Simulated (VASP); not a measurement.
Output of a VASP run:

**OUTCAR**
```
 ion  position               nearest neighbor table
   1  0.000  0.500  0.304-
   2  0.000  0.000  0.401-
   3  0.000  0.500  0.500-
   4  0.000  0.000  0.599-
   5  0.000  0.500  0.696-
   6  0.500  0.000  0.304-
   7  0.500  0.500  0.401-
   8  0.500  0.000  0.500-
   9  0.500  0.500  0.599-
  10  0.500  0.000  0.696-
  LATTYP: Found a simple orthorhombic cell.
 ALAT       =     4.2090623405
 B/A-ratio  =     1.4142135922
 C/A-ratio  =     7.1763106796
 Subroutine PRICEL returns:
 Original cell was already a primitive cell.
 Subroutine GETGRP returns: Found  8 space group operations
The static configuration has the point symmetry D_2h.
The dynamic configuration has the point symmetry D_2h.
 Subroutine INISYM returns: Found  8 space group operations
 Subroutine IBZKPT returns following result:
 Found      9 irreducible k-points:

 Following reciprocal coordinates:
            Coordinates               Weight
  0.000000  0.000000  0.000000      1.000000
  0.200000  0.000000  0.000000      2.000000
  0.400000  0.000000  0.000000      2.000000
  0.000000  0.250000  0.000000      2.000000
  0.200000  0.250000  0.000000      4.000000
  0.400000  0.250000  0.000000      4.000000
  0.000000  0.500000  0.000000      1.000000
  0.200000  0.500000  0.000000      2.000000
  0.400000  0.500000  0.000000      2.000000
   k-points           NKPTS =      9   k-points in BZ     NKDIM =      9   number of bands    NBANDS=     48
   number of dos      NEDOS =    301   number of ions     NIONS =     10
   total plane-waves  NPLWV = 108000
   dimension x,y,z NGX =    24 NGY =   30 NGZ =  150
   dimension x,y,z NGXF=    48 NGYF=   60 NGZF=  300
   ions per type =               5   5
   PREC   = normal    normal or accurate (medium, high low for compatibility)
   ISTART =      1    job   : 0-new  1-cont  2-samecut
   ICHARG =      0    charge: 1-file 2-atom 10-const
   ISPIN  =      1    spin polarized calculation?
   LNONCOLLINEAR =      F non collinear calculations
   LSORBIT =      F    spin-orbit coupling
   INIWAV =      1    electr: 0-lowe 1-rand  2-diag
   ENCUT  =  400.0 eV  29.40 Ry    5.42 a.u.   6.86  9.71 49.26*2*pi/ulx,y,z
   NELM   =    100;   NELMIN=  4; NELMDL=  0     # of ELM steps
   EDIFF  = 0.1E-05   stopping-criterion for ELM
   LREAL  =      F    real-space projection
   NLSPLINE    = F    spline interpolate recip. space projectors
   LMAXMIX     =    4 max onsite mixed and CHGCAR
   VOSKOWN=      0    Vosko Wilk Nusair interpolation
   EDIFFG = 0.1E-04   stopping-criterion for IOM
   NSW    =      0    number of steps for IOM
   NBLOCK =      1;   KBLOCK =      1    inner block; outer block
   IBRION =     -1    ionic relax: 0-MD 1-quasi-New 2-CG
   NFREE  =      0    steps in history (QN), initial steepest desc. (CG)
   ISIF   =      2    stress and relaxation
   ISYM   =      2    0-nonsym 1-usesym 2-fastsym
   TEIN   =    0.0    initial temperature
   TEBEG  =    0.0;   TEEND  =   0.0 temperature during run
   SMASS  =  -3.00    Nose mass-parameter (am)
   PSTRESS=    0.0 pullay stress
   NELECT =      80.0000    total number of electrons
   EFERMI =   0.00;   METHOD = LEGACY
   ISMEAR =     0;   SIGMA  =   0.05  broadening in eV -4-tet -1-fermi 0-gaus
   IALGO  =     38    algorithm
   LDIAG  =      T    sub-space diagonalisation (order eigenvalues)
   IMIX   =      4    mixing-type and parameters
     AMIX     =   0.40;   BMIX     =  1.00
     AMIX_MAG =   1.60;   BMIX_MAG =  1.00
     AMIN     =   0.10
   GGA     = PE    functional components
   VOSKOWN =     0    Vosko Wilk Nusair interpolation
   LHFCALC =     F    Hartree Fock is set to
   LHFONE  =     F    Hartree Fock one center treatment
   AEXX    =    0.0000 exact exchange contribution
...
```

### OSZICAR
```
       N       E                     dE             d eps       ncg     rms          rms(c)
DAV:   1    -0.322641484482E+02   -0.32264E+02   -0.93390E-05  1088   0.570E-02    0.157E-02
DAV:   2    -0.322641477082E+02    0.73999E-06   -0.34671E-05   992   0.217E-02    0.709E-03
DAV:   3    -0.322641461742E+02    0.15339E-05   -0.32835E-06   792   0.759E-03    0.389E-03
DAV:   4    -0.322641453166E+02    0.85769E-06   -0.21139E-06   720   0.772E-03
   1 F= -.32264145E+02 E0= -.32264145E+02  d E =-.165262E-14
```

**OUTCAR**
```
------------------------ aborting loop because EDIFF is reached ----------------------------------------
  FORCE on cell =-STRESS in cart. coord.  units (eV):
  Direction    XX          YY          ZZ          XY          YZ          ZX
  --------------------------------------------------------------------------------------
  Total        0.3873970     -2.6049663     -0.3824348      0.0000000      0.0000000      0.0000000
  in kB        0.8201523     -5.5149348     -0.8096469      0.0000000      0.0000000      0.0000000
  external PRESSURE =      -1.8348098 kB  Pullay stress =       0.0000000 kB
  volume of cell :      756.78
      direct lattice vectors                 reciprocal lattice vectors
     4.209062341  0.000000000  0.000000000     0.237582606  0.000000000  0.000000000
     0.000000000  5.952513172  0.000000000     0.000000000  0.167996268  0.000000000
     0.000000000  0.000000000 30.205539025     0.000000000  0.000000000  0.033106511
 POSITION                                       TOTAL-FORCE (eV/Angst)
 -----------------------------------------------------------------------------------
      0.00000      2.97626      9.16851         0.000000      0.000000      0.015016
      0.00000      0.00000     12.10816         0.000000      0.000000     -0.012250
      0.00000      2.97626     15.10277         0.000000      0.000000     -0.000000
      0.00000      0.00000     18.09738         0.000000      0.000000      0.012250
      0.00000      2.97626     21.03703         0.000000      0.000000     -0.015016
      2.10453      0.00000      9.16975         0.000000     -0.000000      0.023870
      2.10453      2.97626     12.10051         0.000000      0.000000     -0.013889
      2.10453      0.00000     15.10277         0.000000      0.000000     -0.000000
      2.10453      2.97626     18.10503         0.000000      0.000000      0.013889
      2.10453      0.00000     21.03579        -0.000000      0.000000     -0.023870
 -----------------------------------------------------------------------------------
    total drift:                                0.000000      0.000000     -0.000000
  FREE ENERGIE OF THE ION-ELECTRON SYSTEM (eV)
  ---------------------------------------------------
  free  energy   TOTEN  =       -32.2641453166 eV

  energy  without entropy=      -32.2641453166  energy(sigma->0) =      -32.26414532

 total charge

# of ion       s       p       d       tot
------------------------------------------
    1        1.841   4.708   0.023   6.571
    2        1.842   4.710   0.026   6.579
    3        1.842   4.711   0.025   6.578
    4        1.842   4.710   0.026   6.579
    5        1.841   4.708   0.023   6.571
    6        1.590   3.532   0.000   5.122
    7        1.590   3.541   0.000   5.131
    8        1.590   3.540   0.000   5.130
    9        1.590   3.541   0.000   5.131
   10        1.590   3.532   0.000   5.122
--------------------------------------------------
tot         17.159  41.233   0.123  58.515
```
(Selected blocks of OUTCAR.)

**POSCAR**
```
CsCl(110) slab
1
    4.2090623405     0.0000000000     0.0000000000
    0.0000000000     5.9525131725     0.0000000000
    0.0000000000     0.0000000000    30.2055390253
Cs Cl
5 5
Direct
  1.0000000000   0.5000000000   0.3035373791
  1.0000000000   0.0000000000   0.4008587724
  1.0000000000   0.5000000000   0.5000000000
  1.0000000000   0.0000000000   0.5991412276
  0.0000000000   0.5000000000   0.6964626209
  0.5000000000   1.0000000000   0.3035783079
  0.5000000000   0.5000000000   0.4006057896
  0.5000000000   0.0000000000   0.5000000000
  0.5000000000   0.5000000000   0.5993942104
  0.5000000000   0.0000000000   0.6964216921
```

Reconstruct the remaining input files.

One answer among several that fit: the input of the run itself, PBE GGA, plane waves, VASP's PBE PAW potentials (set 64).

INCAR:
```
# general
SYSTEM   =  CsCl(110) slab
PREC     =  Normal
ENCUT    =  400   # plane-wave cut-off (eV)
LREAL    =  .FALSE.   # projection in real space or not
LASPH    =  .TRUE.

# electronic loop
EDIFF    =  1E-6   # SCF stop (eV)
NELM     =  100   # most electronic steps
NELMIN   =  4
ALGO     =  Normal
LMAXMIX  =  4   # l cut-off of mixed one-centre charges

# smearing
ISMEAR   =  0   # Gaussian
SIGMA    =  0.05

# functional
GGA      =  PE

# output
LWAVE    =  .FALSE.
LCHARG   =  .FALSE.
LORBIT   =  11   # lm-projected
LVHAR    =  .TRUE.

# other
LDIPOL   =  .TRUE.
IDIPOL   =  3
DIPOL    =  0.5 0.5 0.5
```

KPOINTS:
```
Automatic mesh
0
Gamma
5 4 1
0 0 0
```

POTCAR, in this order: Cs_sv Cl (PBE.64 set). Program: vasp_std. Read from the step before: WAVECAR.

The cell is a thin slab with vacuum, built from CsCl (CsCl type): (110) face.
